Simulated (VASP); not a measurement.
# LaBi (P6_3mc) in VASP: relaxation of cell and atoms with PBEsol

Aim: the relaxation of cell and atoms of LaBi with PBEsol.

All numbers are computed with VASP 6.6.1; they aren't measurements. Logs are shortened: lines on timing, memory, paths and dates and some standing lists are left out, and cuts for length are marked.

## 1. The cell of the first run

It takes space group P6_3mc (No. 186, hexagonal). Conventional cell: a = 5.033 Å, b = 5.033 Å, c = 8.243 Å, α = 90.00°, β = 90.00°, γ = 120.00°. Within 4.1 Å of La (site symmetry 3m) lie 4 Bi at 3.08 to 3.09 Å. Within 4.1 Å of Bi (site symmetry 3m) lie 4 La at 3.08 to 3.09 Å.

## 2. Relaxation of cell and atoms, PBEsol

Input file INCAR:

```
SYSTEM = LaBi
ALGO = Normal
EDIFF = 1E-6
EDIFFG = -0.01
ENCUT = 600
GGA = PS
IBRION = 2
ISIF = 3
ISMEAR = 0
LASPH = .True.
LCHARG = .False.
LREAL = .False.
LWAVE = .False.
NELM = 100
NSW = 80
PREC = Accurate
SIGMA = 0.05
```

Input file KPOINTS:

```
k-points
0
Gamma
  8 8 4
  0 0 0
```

Input file POSCAR:

```
LaBi
1.0
    5.0330041084      0.0000000000      0.0000000000
   -2.5165020542      4.3587094152      0.0000000000
    0.0000000000      0.0000000000      8.2428986898
La Bi
2 2
Direct
    0.6666666667      0.3333333333      0.0000000000
    0.3333333333      0.6666666667      0.5000000000
    0.6666666667      0.3333333333      0.6252000000
    0.3333333333      0.6666666667      0.1252000000
```

Potentials or basis: VASP PAW PBE potentials, release 64 (La, Bi_d).

Run with:

```bash
$ cat potpaw_PBE.64/La/POTCAR potpaw_PBE.64/Bi_d/POTCAR > POTCAR
$ mpirun -np 1 vasp_std > vasp.out
```

OUTCAR:

```text
SYSTEM = LaBi
   EDIFF = 1E-6
   EDIFFG = -0.01
   ENCUT = 600
   GGA = PS
   IBRION = 2
   ISIF = 3
   ISMEAR = 0
   LASPH = .True.
   LREAL = .False.
   NELM = 100
   NSW = 80
   PREC = Accurate

 ion  position               nearest neighbor table
   1  0.667  0.333  0.000-   4 3.08   4 3.08   4 3.08   3 3.09
   2  0.333  0.667  0.500-   3 3.08   3 3.08   3 3.08   4 3.09
   3  0.667  0.333  0.625-   2 3.08   2 3.08   2 3.08   1 3.09
   4  0.333  0.667  0.125-   1 3.08   1 3.08   1 3.08   2 3.09

  LATTYP: Found a hexagonal cell.
 ALAT       =     5.0330041084
 C/A-ratio  =     1.6377691161

  Lattice vectors:

 A1 = (   5.0330041084,   0.0000000000,   0.0000000000)
 A2 = (  -2.5165020542,   4.3587094152,   0.0000000000)
 A3 = (   0.0000000000,   0.0000000000,   8.2428986898)

Analysis of symmetry for initial positions (statically):
=====================================================================
 Subroutine PRICEL returns:
 Original cell was already a primitive cell.

 Routine SETGRP: Setting up the symmetry group for a
 hexagonal supercell.

 Subroutine GETGRP returns: Found 12 space group operations
 (whereof  6 operations were pure point group operations)
 out of a pool of 24 trial point group operations.

The static configuration has the point symmetry C_3v.
 The point group associated with its full space group is C_6v.

Analysis of symmetry for dynamics (positions and initial velocities):
=====================================================================
 Subroutine PRICEL returns:
 Original cell was already a primitive cell.

 Routine SETGRP: Setting up the symmetry group for a
 hexagonal supercell.

 Subroutine GETGRP returns: Found 12 space group operations
 (whereof  6 operations were pure point group operations)
 out of a pool of 24 trial point group operations.

The dynamic configuration has the point symmetry C_3v.
 The point group associated with its full space group is C_6v.

 Subroutine INISYM returns: Found 12 space group operations
 (whereof  6 operations are pure point group operations),
 and found     1 'primitive' translations

----------------------------------------------------------------------------------------

                                     Primitive cell

  volume of cell :     180.8278

  direct lattice vectors                    reciprocal lattice vectors
     5.033004108  0.000000000  0.000000000     0.198688493  0.114712855  0.000000000
    -2.516502054  4.358709415  0.000000000     0.000000000  0.229425709  0.000000000
     0.000000000  0.000000000  8.242898690     0.000000000  0.000000000  0.121316546

  length of vectors
     5.033004108  5.033004108  8.242898690     0.229425709  0.229425709  0.121316546

  position of ions in fractional coordinates (direct lattice)
     0.666666667  0.333333333  0.000000000
     0.333333333  0.666666667  0.500000000
     0.666666667  0.333333333  0.625200000
     0.333333333  0.666666667  0.125200000

  ion indices of the primitive-cell ions
   primitive index   ion index
                 1           1
                 2           2
                 3           3
                 4           4

----------------------------------------------------------------------------------------

 KPOINTS: k-points

Automatic generation of k-mesh.
 Grid dimensions read from file:
 generate k-points for:    8    8    4

 Generating k-lattice:

  Cartesian coordinates                     Fractional coordinates (reciprocal lattice)
     0.024836062  0.014339107  0.000000000     0.125000000  0.000000000  0.000000000
     0.000000000  0.028678214  0.000000000     0.000000000  0.125000000  0.000000000
     0.000000000  0.000000000  0.030329137     0.000000000  0.000000000  0.250000000

  Length of vectors
     0.028678214  0.028678214  0.030329137

  Shift w.r.t. Gamma in fractional coordinates (k-lattice)
     0.000000000  0.000000000  0.000000000

 Subroutine IBZKPT returns following result:
 ===========================================

 Found     30 irreducible k-points:

 Following reciprocal coordinates:
            Coordinates               Weight
  0.000000  0.000000  0.000000      1.000000
  0.125000  0.000000  0.000000      6.000000
  0.250000  0.000000  0.000000      6.000000
  0.375000  0.000000  0.000000      6.000000
  0.500000  0.000000  0.000000      3.000000
  0.125000  0.125000  0.000000      6.000000
[... 16 lines left out ...]
  0.250000  0.000000  0.500000      6.000000
  0.375000  0.000000  0.500000      6.000000
 [... further k-points ...]
   k-points           NKPTS =     30   k-points in BZ     NKDIM =     30   number of bands    NBANDS=     31
   number of dos      NEDOS =    301   number of ions     NIONS =      4
   total plane-waves  NPLWV = 112000
   dimension x,y,z NGX =    40 NGY =   40 NGZ =   70
   dimension x,y,z NGXF=    80 NGYF=   80 NGZF=  140
   ions per type =               2   2
   NGX,Y,Z   is equivalent  to a cutoff of  13.21, 13.21, 14.12 a.u.
   NGXF,Y,Z  is equivalent  to a cutoff of  26.42, 26.42, 28.24 a.u.
 SYSTEM =  LaBi
   PREC   = accura    normal or accurate (medium, high low for compatibility)
   ISTART =      0    job   : 0-new  1-cont  2-samecut
   ICHARG =      2    charge: 1-file 2-atom 10-const
   ISPIN  =      1    spin polarized calculation?
   LNONCOLLINEAR =      F non collinear calculations
   LSORBIT =      F    spin-orbit coupling
   LASPH  =      T    aspherical Exc in radial PAW
   ENCUT  =  600.0 eV  44.10 Ry    6.64 a.u.  10.05 10.05 16.46*2*pi/ulx,y,z
   NELM   =    100;   NELMIN=  2; NELMDL= -5     # of ELM steps
   EDIFF  = 0.1E-05   stopping-criterion for ELM
   LREAL  =      F    real-space projection
   EDIFFG = -.1E-01   stopping-criterion for IOM
   NSW    =     80    number of steps for IOM
   IBRION =      2    ionic relax: 0-MD 1-quasi-New 2-CG
   NFREE  =      1    steps in history (QN), initial steepest desc. (CG)
   ISIF   =      3    stress and relaxation
   ISYM   =      2    0-nonsym 1-usesym 2-fastsym
   POTIM  = 0.5000    time-step for ionic-motion
   TEBEG  =    0.0;   TEEND  =   0.0 temperature during run
   PSTRESS=    0.0 pullay stress
   NELECT =      52.0000    total number of electrons
   NUPDOWN=      -1.0000    fix difference up-down
   EMIN   =  10.00;   EMAX   =-10.00  energy-range for DOS
   EFERMI =   0.00;   METHOD = LEGACY
   ISMEAR =     0;   SIGMA  =   0.05  broadening in eV -4-tet -1-fermi 0-gaus
   EFERMI_NEDOS =   21; number of points for ismear=-14 and -15
   IALGO  =     38    algorithm
   IMIX   =      4    mixing-type and parameters
     AMIX     =   0.40;   BMIX     =  1.00
     AMIX_MAG =   1.60;   BMIX_MAG =  1.00
  volume/ion in A,a.u.               =      45.21       305.07
  Fermi-wavevector in a.u.,A,eV,Ry     =   1.080573  2.041987 15.886688  1.167639
  Thomas-Fermi vector in A             =   2.216568
   LORBIT       =      0    0 simple, 1 ext, 2 COOP (PROOUT), +10 PAW based schemes
   GGA     = PS    functional components
   LHFCALC =     F    Hartree Fock is set to
   AEXX    =    0.0000 exact exchange contribution
   IVDW    =     0    specifies the selected vdW correction
   LEPSILON=     F    determine dielectric tensor
   LRPA    =     F    only Hartree local field effects (RPA)
 conjugate gradient relaxation of ions
 non-spin polarized calculation
 Gauss-broadening in eV      SIGMA  =   0.05
  energy-cutoff  :      600.00
  volume of cell :      180.83
 maximum number of plane-waves:      6060
   NGX = 21   NGY = 21   NGZ = 33

--------------------------------------- Ionic step        1  -------------------------------------------

 number of electron      52.0000002 magnetization

 Free energy of the ion-electron system (eV)
  ---------------------------------------------------
  ext. energy  EPLUGINS =         0.00000000
  ---------------------------------------------------
  free energy    TOTEN  =       -21.10756127 eV

  energy without entropy =      -21.10756127  energy(sigma->0) =      -21.10756127

------------------------ aborting loop because EDIFF is reached ----------------------------------------

  FORCE on cell =-STRESS in cart. coord.  units (eV):
  Direction    XX          YY          ZZ          XY          YZ          ZX
  --------------------------------------------------------------------------------------
  -------------------------------------------------------------------------------------
  Total        3.1198374      3.1198374      1.6248334      0.0000000      0.0000000      0.0000000
  in kB       27.6425037     27.6425037     14.3964118      0.0000000      0.0000000      0.0000000
  external PRESSURE =      23.2271397 kB  Pullay stress =       0.0000000 kB
[... 95 lines left out ...]
  FREE ENERGIE OF THE ION-ELECTRON SYSTEM (eV)
  ---------------------------------------------------
  free  energy   TOTEN  =       -21.1977537987 eV

  energy  without entropy=      -21.1977537987  energy(sigma->0) =      -21.19775380

 E-fermi :   3.7974     XC(G=0):  -8.1652

 val. band max:        3.5230828764   @ k =   0.5000   0.0000   0.0000
 cond. band min:       4.8941645029   @ k =   0.3750   0.0000   0.0000
 fundamental gap:      1.3710816264
 Fermi energy:         3.7974131083

 k-point     1 :       0.0000    0.0000    0.0000
  band No.  band energies     occupation
      1     -29.0088      2.00000
      2     -29.0045      2.00000
      3     -17.4077      2.00000
      4     -17.3930      2.00000
      5     -17.3930      2.00000
      6     -17.3866      2.00000
[... 805 lines left out ...]
     30       5.6974      0.00000
     31       5.7000      0.00000

 [... further k-points ...]

[... ionic steps 4 to 31 ...]

--------------------------------------- Ionic step       32  -------------------------------------------

 number of electron      52.0000003 magnetization

------------------------ aborting loop because EDIFF is reached ----------------------------------------

  FORCE on cell =-STRESS in cart. coord.  units (eV):
  Direction    XX          YY          ZZ          XY          YZ          ZX
  --------------------------------------------------------------------------------------
  -------------------------------------------------------------------------------------
  Total       -0.0901842     -0.0901842      0.5364659      0.0000000      0.0000000     -0.0000000
  in kB       -0.8299295     -0.8299295      4.9368852      0.0000000      0.0000000     -0.0000000
  external PRESSURE =       1.0923421 kB  Pullay stress =       0.0000000 kB
[... 61 lines left out ...]
  energy  without entropy=      -22.3597247008  energy(sigma->0) =      -22.35999388

--------------------------------------- Ionic step       34  -------------------------------------------

 number of electron      52.0000002 magnetization

 Free energy of the ion-electron system (eV)
  ---------------------------------------------------
  ext. energy  EPLUGINS =         0.00000000
  ---------------------------------------------------
  free energy    TOTEN  =       -22.36031015 eV

  energy without entropy =      -22.35978940  energy(sigma->0) =      -22.36004977

 E-fermi :   4.9911     XC(G=0):  -8.5711

 val. band max:        4.9177528186   @ k =   0.1250   0.0000   0.0000
 cond. band min:       5.0227197586   @ k =   0.3750   0.2500   0.0000
 fundamental gap:      0.1049669400
 Fermi energy:         4.9911012591

 k-point     1 :       0.0000    0.0000    0.0000
  band No.  band energies     occupation
      1     -28.0287      2.00000
      2     -28.0111      2.00000
      3     -16.6723      2.00000
      4     -16.6623      2.00000
      5     -16.6623      2.00000
      6     -16.6612      2.00000
[... 805 lines left out ...]
     30       6.5550      0.00000
     31       6.6694      0.00000

 [... further k-points ...]

------------------------ aborting loop because EDIFF is reached ----------------------------------------

  FORCE on cell =-STRESS in cart. coord.  units (eV):
  Direction    XX          YY          ZZ          XY          YZ          ZX
  --------------------------------------------------------------------------------------
  -------------------------------------------------------------------------------------
  Total        0.0325899      0.0325899     -0.0147606      0.0000000      0.0000000      0.0000000
  in kB        0.2996103      0.2996103     -0.1356993      0.0000000      0.0000000      0.0000000
  external PRESSURE =       0.1545071 kB  Pullay stress =       0.0000000 kB
[... 19 lines left out ...]
  FREE ENERGIE OF THE ION-ELECTRON SYSTEM (eV)
  ---------------------------------------------------
  free  energy   TOTEN  =       -22.3603101476 eV

  energy  without entropy=      -22.3597893996  energy(sigma->0) =      -22.36004977

 reached required accuracy - stopping structural energy minimisation
```

It took 60 min on 1 thread of AMD EPYC 9R45 (Zen 5), shared host; peak memory 0.48 GiB.

What came out:

```yaml
Free_energy: -22.3603 eV
Relaxed_volume: 43.57 Å³/atom
Relaxed_cell: a = 5.566 Å, b = 5.566 Å, c = 6.495 Å, α = 90.00°, β = 90.00°, γ = 120.00°
Space_group_after_relaxing_to_0.05_Å: P6_3/mmc (No. 194)
Energy_gained_by_relaxing: 313.2 meV/atom
Ionic_steps: 34
Pressure_after_relaxing: 0.0 GPa
Band_gap_on_the_k_mesh: zero (band 26 reaches 5.18 eV, above the bottom of band 27 at 5.02 eV)
```

The path:
```csv
step,energy change (eV),largest force (eV/Å),pressure (GPa),volume (Å³)
1,0.0000,0.0925,2.32,180.83
2,-0.0749,0.2069,-0.98,198.51
3,-0.0902,0.1837,-0.10,193.02
4,-0.1025,0.2120,-0.11,192.91
5,-0.1423,0.3146,-0.14,192.51
6,-0.2389,0.5783,-0.29,191.33
7,-0.4909,1.3247,-0.55,187.42
8,1.0339,2.2923,7.97,172.88
9,-0.2376,2.2008,0.46,186.15
10,-0.2024,2.9824,1.72,181.52
11,-0.2028,2.9820,1.71,181.52
12,-0.2038,2.9815,1.72,181.52
13,-0.2057,2.9776,1.73,181.51
14,-0.2092,2.9715,1.73,181.49
15,-0.2147,2.9579,1.77,181.45
16,-0.2193,2.9262,1.85,181.36
17,-0.2261,2.9116,1.85,181.38
18,-0.2463,2.8658,1.77,181.45
19,-0.2857,2.7772,1.63,181.59
20,-0.3608,2.6058,1.37,181.86
21,-0.4966,2.2857,0.89,182.41
22,-0.7160,1.7248,0.02,183.51
23,-0.9860,0.8772,-1.27,185.71
24,-1.0992,0.0005,-2.69,190.12
25,-1.1054,0.0795,-2.55,189.46
26,-1.1062,0.1332,-2.47,189.08
27,-1.1435,0.1148,-2.14,186.82
28,-1.2234,0.0593,-1.05,180.15
29,-1.2139,0.0497,1.79,167.26
30,-1.2495,0.0112,0.09,174.36
31,-1.2496,0.0075,0.15,174.00
32,-1.2515,0.0056,0.11,174.10
33,-1.2527,0.0026,0.05,174.23
34,-1.2527,0.0019,0.02,174.28
```

Final structure:
```yaml
crystal:
  lattice:
    - [5.56639, 0.00000, 0.00000]
    - [-2.78320, 4.82064, 0.00000]
    - [0.00000, 0.00000, 6.49469]
  atoms:
    - { symbol: La, position: [0.66667, 0.33333, 0.06254] }
    - { symbol: La, position: [0.33333, 0.66667, 0.56254] }
    - { symbol: Bi, position: [0.66667, 0.33333, 0.56266] }
    - { symbol: Bi, position: [0.33333, 0.66667, 0.06266] }
```

Caveat: the PAW data sets were made with another functional, which shifts forces and pressure a little; spin-orbit coupling is left out, which moves the levels of the heavy elements.
